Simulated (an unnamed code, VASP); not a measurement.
## BaP in VASP and in the unnamed code

The input INCAR:

```
SYSTEM = BaP
PREC     = Accurate       ! precision mode
ENCUT    = 520            ! plane-wave cutoff, eV
EDIFF    = 1E-7           ! SCF threshold, eV
ISMEAR   = 1              ! smearing method
SIGMA    = 0.0271         ! smearing width, eV
LREAL    = .False.        ! projectors in reciprocal space
LASPH    = .True.         ! aspherical terms in the spheres
NELM     = 80             ! most SCF steps
ALGO     = Normal         ! electronic algorithm
ISIF     = 2              ! what is computed and relaxed
LWAVE    = .False.        ! write WAVECAR
LCHARG   = .False.        ! write CHGCAR
GGA      = PE             ! functional
NBANDS   = 23             ! bands
```

The input KPOINTS:

```
regular mesh
0
Gamma
  5 5 3
  0 0 0
```

Contents of POSCAR:

```
BaP
1.0
    4.1886420000      0.0000000000      0.0000000000
   -2.0943210000      3.6274720000      0.0000000000
    0.0000000000      0.0000000000      6.8020140000
Ba P
2 2
Direct
    0.3333300000      0.6666700000      0.0000000000
    0.6666600000      0.3333300000      0.5000000000
    0.3333300000      0.6666700000      0.3775000000
    0.6666600000      0.3333300000      0.8775000000
```

Input for the unnamed code:

```yaml
crystal:
  lattice:
    - [4.188642, 0.0, 0.0]
    - [-2.094321, 3.627472, 0.0]
    - [0.0, 0.0, 6.802014]
  atoms:
    - { symbol: Ba, position: [0.33333, 0.66667, 0.0] }
    - { symbol: Ba, position: [0.66666, 0.33333, 0.5] }
    - { symbol: P, position: [0.33333, 0.66667, 0.3775] }
    - { symbol: P, position: [0.66666, 0.33333, 0.8775] }
  symmetry: { tolerance: 0.0003 }
kpoints:
  mp_grid: { grid: [5, 5, 3], shift: [0, 0, 0] }
magnetization:
  spin_polarized: false
scf:
  occupations: { method: cold, width: 0.0271 }
hamiltonian:
  pseudopotentials: { kind: paw }
  xc: pbe
basis:
  ecutwfc: 420
output:
  forces: true
  stress: true
  eigenvalues: true
```

The cell was built by a generator and needn't be a form met in nature.

Alike in both runs: task single point; functional PBE; k mesh 5 × 5 × 3; no spin polarisation.

|  | VASP | unnamed code |
| --- | --- | --- |
| version | VASP 6.6.1 | unnamed code |
| potentials or method | VASP PAW PBE potentials, release 64 (Ba_sv, P) | PAW plane waves |
| plane-wave cutoff (eV) | 520 | 420 |
| occupations | methfessel-paxton of order 1, width 0.0271 eV | cold, width 0.0271 eV |
| valence electrons in the cell | 30 | 30 |

The unnamed code gave:

```
gap on the k mesh at the Fermi level (eV) : none
rms of the force components (eV/Å)        : 0.072
```

Estimate VASP's values.

gap on the k mesh at the Fermi level (eV): none; rms of the force components (eV/Å): 0.071.

Atom by atom the forces differ by 0.001 eV/Å (rms over components). A gap of «none» marks a metal or a gap that the smearing closes. The unnamed code warned: «structure_snapped_to_symmetry».

 The runs have no spin-orbit coupling, so splittings on Ba are missing.
